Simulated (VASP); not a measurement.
Method: PBEsol GGA + U (Dudarev), VASP's PBE PAW potentials (set 64) (plane waves; VASP 6.6.1).

VASP ran on this input.

**POSCAR**
```
MnF2
1.0
  4.8730600000   0.0000000000   0.0000000000
  0.0000000000   4.8730600000   0.0000000000
  0.0000000000   0.0000000000   3.3104300000
Mn F
2 4
Cart
  2.4365300000   2.4365300000   1.6552150000
  0.0000000000   0.0000000000   0.0000000000
  3.3876051202   3.3876051202   0.0000000000
  1.4854548798   1.4854548798   0.0000000000
  3.9219848798   0.9510751202   1.6552150000
  0.9510751202   3.9219848798   1.6552150000
```

KPOINTS:
```
kpoints
0
gamma
  5 5 7
```

INCAR:
```
SYSTEM=MnF2
PREC=Accurate; ENCUT=400; LREAL=.False.
LASPH=.True.
EDIFF=1E-6; NELM=100; ALGO=Normal
LMAXMIX=4
ISMEAR=0; SIGMA=0.05
GGA=PS
ISPIN=2
LDAUL=2 -1
LDAUU=3.9 0
LDAUJ=0 0
LDAU=.True.; LDAUTYPE=2
ISIF=2
LWAVE=.False.; LCHARG=.False.; LORBIT=11
```

POTCAR, in this order: Mn_pv F (PBE.64 set). Program: vasp_std. The INCAR's line for the spin-polarised start is left out here.

At this cut-off the stress carries a Pulay error, which pulls relaxed volumes low. The run starts with the Mn moments parallel (ferromagnetic). Other spin orders were not tried in this run; real rutile MnF2 orders antiferromagnetically.

Task: Estimate the energy per atom (σ→0), cell moment, pressure, band gap (on the k-mesh).

Result: 
```
Property                           Value
------------------------  --------------
energy per atom (σ→0)     -6.534 eV/atom
cell moment                     10.00 μB
band gap (on the k-mesh)         2.22 eV
pressure                       -9.14 GPa
```

OSZICAR:
```
...
DAV:   9    -0.392033059245E+02   -0.51489E+00   -0.90188E-02  3740   0.357E+00    0.906E-01
DAV:  10    -0.392014768334E+02    0.18291E-02   -0.17350E-02  3820   0.993E-01    0.328E-01
DAV:  11    -0.392014841405E+02   -0.73071E-05   -0.37200E-03  3896   0.371E-01    0.850E-02
DAV:  12    -0.392017038229E+02   -0.21968E-03   -0.28232E-04  3760   0.119E-01    0.446E-02
DAV:  13    -0.392017655487E+02   -0.61726E-04   -0.30445E-05  3572   0.399E-02    0.412E-02
DAV:  14    -0.392017724463E+02   -0.68976E-05   -0.17873E-05  3496   0.268E-02    0.163E-02
DAV:  15    -0.392017734030E+02   -0.95670E-06   -0.37469E-06  3024   0.148E-02
   1 F= -.39201773E+02 E0= -.39201773E+02  d E =-.287815E-18  mag=    10.0000
```

The structure comes from a computed database's MnF2 entry; how it stands against other phases isn't given here. The cell was not relaxed at this level.
